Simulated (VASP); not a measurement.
VASP runs on CaF$_{2}$ (fluorite) share one base input (PBE GGA, plane waves, VASP's PBE PAW potentials (set 64)) and change the settings named in each case.

File POSCAR:
```
CaF2
1
    0.0000000000     2.7330050000     2.6948020000
    2.7972450000     0.0000000000     2.6948020000
    2.7972450000     2.7330050000     0.0000000000
Ca F
1 2
Direct
  0.0000000000   0.0000000000   0.0000000000
  0.2500000000   0.2500000000   0.2500000000
  0.7421190000   0.7578810000   0.7578810000
```

**KPOINTS**
```
Automatic mesh
0
Gamma
6 6 6
0 0 0
```

**INCAR**
```
LCHARG  =  .FALSE.
NELM  =  100   # most electronic steps
LREAL  =  .FALSE.   # projection in real space or not
ENCUT  =  520
ALGO  =  Normal   # blocked Davidson
GGA  =  PE   # PBE
ISMEAR  =  0   # Gaussian
SIGMA  =  0.05   # width (eV)
PREC  =  Accurate
ISIF  =  2   # forces and stress, cell fixed
LASPH  =  .TRUE.   # aspherical one-centre terms
LWAVE  =  .FALSE.
SYSTEM  =  CaF2
EDIFF  =  1E-6
```

POTCAR, in this order: Ca_sv F (PBE.64 set). Program: vasp_std.

```
change                             gap on the mesh (eV)  irreducible k-points
---------------------------------  --------------------  --------------------
base run                                           7.09                    68
KPOINTS 2×2×2 Monkhorst-Pack mesh                  8.76                     8
KPOINTS 4×4×4 Monkhorst-Pack mesh                   ___                    64
KPOINTS 6×6×6 Monkhorst-Pack mesh                   ___                   216
```

Task: Fill in the missing entries.

Result: 
- KPOINTS 6×6×6 Monkhorst-Pack mesh, gap on the mesh (eV): 7.32
- KPOINTS 4×4×4 Monkhorst-Pack mesh, gap on the mesh (eV): 7.59

Left out are runs that ran out of time, are held back, or changed the cell or the kind of run, fixed moments of cells without a moment, rows past the twelfth, gaps on odd meshes, pressures of charged cells and columns that move by less than the noise.

The compound is CaF2 in the fluorite structure. The cell was not relaxed at this level, it is distorted from the ideal structure.
